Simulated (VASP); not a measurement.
Level of theory: optB88-vdW, VASP's PBE PAW potentials (set 64) (plane waves; VASP).

VASP ran on this input.

File KPOINTS:
```
Automatic mesh
0
Gamma
6 6 3
0 0 0
```

File POSCAR:
```
PbI2
1.0
  2.2531878495  -3.9026359939   0.0000000000
  2.2531878495   3.9026359939   0.0000000000
  0.0000000000   0.0000000000   6.9092605178
Pb I
1 2
Cart
  0.0000000000   0.0000000000   0.0000000000
  2.2531878495   1.3008812664   1.8584005834
  2.2531878495  -1.3008812664   5.0508599344
```

### INCAR
```
AGGAC  =  0.0
ALGO  =  Normal
EDIFF  =  1E-7
EDIFFG  =  -0.01
ENCUT  =  520
GGA  =  BO
IBRION  =  2
ISIF  =  4
ISMEAR  =  0
LASPH  =  .True.
LCHARG  =  .False.
LMAXMIX  =  4
LREAL  =  .False.
LUSE_VDW  =  .True.
LWAVE  =  .False.
NELM  =  100
NSW  =  30
PARAM1  =  0.1833333333
PARAM2  =  0.22
PREC  =  Accurate
SIGMA  =  0.05
SYSTEM  =  PbI2
```

POTCAR, in this order: Pb_d I (PBE.64 set). Program: vasp_std.

### Question
What will the output report for the number of irreducible k-points (NKPTS), largest plane-wave count, number of space-group operations, FFT grid (NGX, NGY, NGZ)?

### Answer

The number of irreducible k-points (NKPTS) is 17 and the largest plane-wave count comes out as 3296. The number of space-group operations is 12. The FFT grid (NGX, NGY, NGZ) comes out as 36 × 36 × 54.

The compound is PbI2 in the 1T layered structure. This cell is one point of a volume scan, at 0.94 of the reference volume. Symmetry was kept, so distortions that lower it aren't found.
